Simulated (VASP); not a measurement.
# MgGeAs2 (R3m) in VASP: settings compared

The runs below take MgGeAs2 through single point, with PBE, r2SCAN.

Program: VASP 6.6.1. These are calculated values, not measurements. Logs are shortened: lines on timing, memory, paths and dates and some standing lists are left out, and cuts for length are marked.

## 1. The cell of the first run

Symmetry: R3m, No. 160, trigonal system. Conventional cell: a = 4.160 Å, b = 4.160 Å, c = 20.347 Å, α = 90.00°, β = 90.00°, γ = 120.00°. Mg (site symmetry 3m) has 4 As at 2.51 to 2.71 Å within 3.3 Å. Within 3.1 Å of Ge (site symmetry 3m) lie 4 As at 2.34 to 2.60 Å. Within 3.1 Å of As (site symmetry 3m) lie 1 Ge at 2.34 Å and 3 Mg at 2.51 Å. As (site symmetry 3m) has 3 Ge at 2.60 Å and 1 Mg at 2.71 Å within 3.4 Å.

## 2. Single point, PBE (epitaxial xy strain +0.6%)

File INCAR:

```
SYSTEM = MgGeAs2
PREC = Accurate ; ENCUT = 520
EDIFF = 1E-7 ; ISMEAR = -1
SIGMA = 0.02 ; LREAL = .FALSE.
LASPH = .TRUE. ; NELM = 100
ALGO = Normal ; ISIF = 2
LWAVE = .FALSE. ; LCHARG = .TRUE.
GGA = PE ; LELF = .TRUE.
LVHAR = .TRUE. ; NBANDS = 21
```

File KPOINTS:

```
regular mesh
0
G
  8 8 8
  0 0 0
```

File POSCAR:

```
MgGeAs2
1.0
    2.0799002323      1.2008309590      6.7822723275
   -2.0799002323      1.2008309590      6.7822723275
    0.0000000000     -2.4016619180      6.7822723275
Mg Ge As
1 1 2
Direct
    1.0074187680      0.0074187680      0.0074187680
    0.4917548731      0.4917548731      0.4917548731
    0.3767358995      0.3767358995      0.3767358995
    0.8740904594      0.8740904594      0.8740904594
```

Potentials or basis: VASP PAW PBE potentials, release 64 (Mg, Ge_d, As).

Run with:

```sh
> cat potpaw_PBE.64/Mg/POTCAR potpaw_PBE.64/Ge_d/POTCAR potpaw_PBE.64/As/POTCAR > POTCAR
> mpirun -np 1 vasp_std > vasp.out
```

OUTCAR:

```text
SYSTEM = MgGeAs2
   PREC = Accurate
   ENCUT = 520
   EDIFF = 1E-7
   ISMEAR = -1
   LREAL = .FALSE.
   LASPH = .TRUE.
   NELM = 100
   ISIF = 2
   GGA = PE

 ion  position               nearest neighbor table
   1  0.007  0.007  0.007-   3 2.51   3 2.51   3 2.51   4 2.71
   2  0.492  0.492  0.492-   3 2.34   4 2.60   4 2.60   4 2.60
   3  0.377  0.377  0.377-   2 2.34   1 2.51   1 2.51   1 2.51
   4  0.874  0.874  0.874-   2 2.60   2 2.60   2 2.60   1 2.71

  LATTYP: Found a trigonal (rhomboedric) cell.
 ALAT       =     7.1949425219
 COS(alpha) =     0.8328677173

  Lattice vectors:

 A1 = (   2.0799002323,   1.2008309590,   6.7822723275)
 A2 = (  -2.0799002323,   1.2008309590,   6.7822723275)
 A3 = (   0.0000000000,  -2.4016619180,   6.7822723275)

Analysis of symmetry for initial positions (statically):
=====================================================================
 Subroutine PRICEL returns:
 Original cell was already a primitive cell.

 Routine SETGRP: Setting up the symmetry group for a
 trigonal (rhombohedral) supercell.

 Subroutine GETGRP returns: Found  6 space group operations
 (whereof  6 operations were pure point group operations)
 out of a pool of 12 trial point group operations.

The static configuration has the point symmetry C_3v.

Analysis of symmetry for dynamics (positions and initial velocities):
=====================================================================
 Subroutine PRICEL returns:
 Original cell was already a primitive cell.

 Routine SETGRP: Setting up the symmetry group for a
 trigonal (rhombohedral) supercell.

 Subroutine GETGRP returns: Found  6 space group operations
 (whereof  6 operations were pure point group operations)
 out of a pool of 12 trial point group operations.

The dynamic configuration has the point symmetry C_3v.

 Subroutine INISYM returns: Found  6 space group operations
 (whereof  6 operations are pure point group operations),
 and found     1 'primitive' translations

----------------------------------------------------------------------------------------

                                     Primitive cell

  volume of cell :     101.6368

  direct lattice vectors                    reciprocal lattice vectors
     2.079900232  1.200830959  6.782272328     0.240396146  0.138792780  0.049147737
    -2.079900232  1.200830959  6.782272328    -0.240396146  0.138792780  0.049147737
     0.000000000 -2.401661918  6.782272328     0.000000000 -0.277585559  0.049147737

  length of vectors
     7.194942522  7.194942522  7.194942522     0.281902896  0.281902896  0.281902896

  position of ions in fractional coordinates (direct lattice)
     0.007418768  0.007418768  0.007418768
     0.491754873  0.491754873  0.491754873
     0.376735899  0.376735899  0.376735899
     0.874090459  0.874090459  0.874090459

  ion indices of the primitive-cell ions
   primitive index   ion index
                 1           1
                 2           2
                 3           3
                 4           4

----------------------------------------------------------------------------------------

 KPOINTS: regular mesh

Automatic generation of k-mesh.
 Grid dimensions read from file:
 generate k-points for:    8    8    8

 Generating k-lattice:

  Cartesian coordinates                     Fractional coordinates (reciprocal lattice)
     0.030049518  0.017349097  0.006143467     0.125000000 -0.000000000  0.000000000
    -0.030049518  0.017349097  0.006143467    -0.000000000  0.125000000  0.000000000
     0.000000000 -0.034698195  0.006143467     0.000000000  0.000000000  0.125000000

  Length of vectors
     0.035237862  0.035237862  0.035237862

  Shift w.r.t. Gamma in fractional coordinates (k-lattice)
     0.000000000  0.000000000  0.000000000

 Subroutine IBZKPT returns following result:
 ===========================================

 Found     65 irreducible k-points:

 Following reciprocal coordinates:
            Coordinates               Weight
  0.000000  0.000000  0.000000      1.000000
  0.125000  0.000000  0.000000      6.000000
  0.250000  0.000000  0.000000      6.000000
  0.375000  0.000000  0.000000      6.000000
  0.500000  0.000000  0.000000      3.000000
  0.125000  0.125000  0.000000      6.000000
[... 16 lines left out ...]
  0.250000  0.125000  0.125000      6.000000
  0.375000  0.125000  0.125000      6.000000
 [... further k-points ...]
   k-points           NKPTS =     65   k-points in BZ     NKDIM =     65   number of bands    NBANDS=     21
   number of dos      NEDOS =    301   number of ions     NIONS =      4
   total plane-waves  NPLWV = 157464
   dimension x,y,z NGX =    54 NGY =   54 NGZ =   54
   dimension x,y,z NGXF=   108 NGYF=  108 NGZF=  108
   ions per type =               1   1   2
   NGX,Y,Z   is equivalent  to a cutoff of  12.48, 12.48, 12.48 a.u.
   NGXF,Y,Z  is equivalent  to a cutoff of  24.95, 24.95, 24.95 a.u.
 SYSTEM =  MgGeAs2
   PREC   = accura    normal or accurate (medium, high low for compatibility)
   ISTART =      0    job   : 0-new  1-cont  2-samecut
   ICHARG =      2    charge: 1-file 2-atom 10-const
   ISPIN  =      1    spin polarized calculation?
   LNONCOLLINEAR =      F non collinear calculations
   LSORBIT =      F    spin-orbit coupling
   LASPH  =      T    aspherical Exc in radial PAW
   ENCUT  =  520.0 eV  38.22 Ry    6.18 a.u.  13.38 13.38 13.38*2*pi/ulx,y,z
   NELM   =    100;   NELMIN=  2; NELMDL= -5     # of ELM steps
   EDIFF  = 0.1E-06   stopping-criterion for ELM
   LREAL  =      F    real-space projection
   EDIFFG = 0.1E-05   stopping-criterion for IOM
   NSW    =      0    number of steps for IOM
   IBRION =     -1    ionic relax: 0-MD 1-quasi-New 2-CG
   NFREE  =      0    steps in history (QN), initial steepest desc. (CG)
   ISIF   =      2    stress and relaxation
   ISYM   =      2    0-nonsym 1-usesym 2-fastsym
   POTIM  = 0.5000    time-step for ionic-motion
   TEBEG  =    0.0;   TEEND  =   0.0 temperature during run
   PSTRESS=    0.0 pullay stress
   NELECT =      26.0000    total number of electrons
   NUPDOWN=      -1.0000    fix difference up-down
   EMIN   =  10.00;   EMAX   =-10.00  energy-range for DOS
   EFERMI =   0.00;   METHOD = LEGACY
   ISMEAR =    -1;   SIGMA  =   0.02  broadening in eV -4-tet -1-fermi 0-gaus
   EFERMI_NEDOS =   21; number of points for ismear=-14 and -15
   IALGO  =     38    algorithm
   IMIX   =      4    mixing-type and parameters
     AMIX     =   0.40;   BMIX     =  1.00
     AMIX_MAG =   1.60;   BMIX_MAG =  1.00
  volume/ion in A,a.u.               =      25.41       171.47
  Fermi-wavevector in a.u.,A,eV,Ry     =   1.039240  1.963878 14.694548  1.080019
  Thomas-Fermi vector in A             =   2.173761
   LORBIT       =      0    0 simple, 1 ext, 2 COOP (PROOUT), +10 PAW based schemes
   GGA     = PE    functional components
   LHFCALC =     F    Hartree Fock is set to
   AEXX    =    0.0000 exact exchange contribution
   IVDW    =     0    specifies the selected vdW correction
   LEPSILON=     F    determine dielectric tensor
   LRPA    =     F    only Hartree local field effects (RPA)
 non-spin polarized calculation
  energy-cutoff  :      520.00
  volume of cell :      101.64
 maximum number of plane-waves:      2770
 NGX is ok and might be reduce to    54
   NGX = 27   NGY = 27   NGZ = 27

 number of electron      26.0000004 magnetization

 Free energy of the ion-electron system (eV)
  ---------------------------------------------------
  ext. energy  EPLUGINS =         0.00000000
  ---------------------------------------------------
  free energy    TOTEN  =       -16.01261448 eV

  energy without entropy =      -16.01083529  energy(sigma->0) =      -16.01172489

 E-fermi :   2.8958     XC(G=0):  -8.7690

 val. band max:        2.8920163562   @ k =   0.1250   0.1250   0.0000
 cond. band min:       2.9136950319   @ k =   0.2500   0.2500   0.1250
 fundamental gap:      0.0216786757
 Fermi energy:         2.8958412237

 k-point     1 :       0.0000    0.0000    0.0000
  band No.  band energies     occupation
      1     -22.2017      2.00000
      2     -22.2017      2.00000
      3     -22.1751      2.00000
      4     -22.1573      2.00000
      5     -22.1573      2.00000
      6      -9.7433      2.00000
[... 13 lines left out ...]
     20       8.7789      0.00000
     21       9.8484      0.00000

 k-point     2 :       0.1250    0.0000    0.0000
  band No.  band energies     occupation
      1     -22.2019      2.00000
      2     -22.2011      2.00000
      3     -22.1747      2.00000
      4     -22.1577      2.00000
      5     -22.1574      2.00000
      6      -9.6088      2.00000
[... 13 lines left out ...]
     20       9.1563      0.00000
     21      10.4900      0.00000

 k-point     3 :       0.2500    0.0000    0.0000
  band No.  band energies     occupation
      1     -22.2025      2.00000
      2     -22.1996      2.00000
      3     -22.1737      2.00000
      4     -22.1584      2.00000
      5     -22.1576      2.00000
      6      -9.2227      2.00000
[... 13 lines left out ...]
     20       9.8335      0.00000
     21      10.0407      0.00000

 k-point     4 :       0.3750    0.0000    0.0000
  band No.  band energies     occupation
      1     -22.2032      2.00000
      2     -22.1981      2.00000
      3     -22.1727      2.00000
      4     -22.1592      2.00000
      5     -22.1578      2.00000
      6      -8.6633      2.00000
[... 13 lines left out ...]
     20       9.7535      0.00000
     21      10.2177      0.00000

 k-point     5 :       0.5000    0.0000    0.0000
  band No.  band energies     occupation
      1     -22.2034      2.00000
      2     -22.1975      2.00000
      3     -22.1723      2.00000
      4     -22.1595      2.00000
      5     -22.1579      2.00000
      6      -8.2682      2.00000
[... 13 lines left out ...]
     20       9.3887      0.00000
     21      10.4797      0.00000
[... 382 lines left out ...]
     20      11.4371      0.00000
     21      11.8574      0.00000

 k-point    22 :       0.1250    0.1250    0.1250
  band No.  band energies     occupation
      1     -22.2017      2.00000
      2     -22.2017      2.00000
      3     -22.1751      2.00000
      4     -22.1573      2.00000
      5     -22.1573      2.00000
      6      -9.7296      2.00000
[... 13 lines left out ...]
     20       8.8385      0.00000
     21       9.9118      0.00000

 k-point    23 :       0.2500    0.1250    0.1250
  band No.  band energies     occupation
      1     -22.2019      2.00000
      2     -22.2011      2.00000
      3     -22.1747      2.00000
      4     -22.1577      2.00000
      5     -22.1574      2.00000
      6      -9.5867      2.00000
[... 13 lines left out ...]
     20       9.2584      0.00000
     21      10.1475      0.00000

 k-point    24 :       0.3750    0.1250    0.1250
  band No.  band energies     occupation
      1     -22.2025      2.00000
      2     -22.1996      2.00000
      3     -22.1737      2.00000
      4     -22.1584      2.00000
      5     -22.1576      2.00000
      6      -9.1933      2.00000
[... 13 lines left out ...]
     20       9.4631      0.00000
     21      10.0644      0.00000

 [... further k-points ...]
[... 5 lines left out ...]
  --------------------------------------------------------------------------------------
  -------------------------------------------------------------------------------------
  Total        0.7317365      0.7317365      1.4716795      0.0000000      0.0000000     -0.0000000
  in kB       11.5349170     11.5349170     23.1991984      0.0000000      0.0000000     -0.0000000
  external PRESSURE =      15.4230108 kB  Pullay stress =       0.0000000 kB

 VOLUME and BASIS-vectors are now :
 -----------------------------------------------------------------------------
  energy-cutoff  :      520.00
  volume of cell :      101.64
      direct lattice vectors                 reciprocal lattice vectors
     2.079900232  1.200830959  6.782272328     0.240396146  0.138792780  0.049147737
    -2.079900232  1.200830959  6.782272328    -0.240396146  0.138792780  0.049147737
     0.000000000 -2.401661918  6.782272328     0.000000000 -0.277585559  0.049147737

 POSITION                                       TOTAL-FORCE (eV/Angst)
 -----------------------------------------------------------------------------------
      0.00000      0.00000      0.15095         0.000000      0.000000     -0.060818
      0.00000      0.00000     10.00565         0.000000     -0.000000      0.160997
      0.00000      0.00000      7.66538         0.000000     -0.000000     -0.280557
      0.00000      0.00000     17.78496         0.000000     -0.000000      0.180378
 -----------------------------------------------------------------------------------
    total drift:                               -0.000000      0.000000      0.001141

  FREE ENERGIE OF THE ION-ELECTRON SYSTEM (eV)
  ---------------------------------------------------
  free  energy   TOTEN  =       -16.0126144819 eV

  energy  without entropy=      -16.0108352911  energy(sigma->0) =      -16.01172489
```

Wall time 5.1 min (1 thread of AMD EPYC 9R45 (Zen 5), shared host); peak memory 0.46 GiB.

What came out:

```
Free energy            : -16.0126 eV
Pressure               : 1.5 GPa
Largest force          : 0.281 eV/Å
Band gap on the k mesh : zero (bands 13 and 14 overlap by 0.20 eV)
```

Forces on the atoms (eV/Å):
```
Mg   0.000  0.000 -0.061
Ge   0.000  0.000  0.161
As   0.000  0.000 -0.281
As   0.000  0.000  0.180
```

Stress tensor (GPa, compression positive):
```
1.15 0.00 0.00
0.00 1.15 0.00
0.00 0.00 2.32
```

Caveat: the cell differs from its parent crystal (epitaxial xy strain +0.6%).

(Part 1 of 2 ends here.)
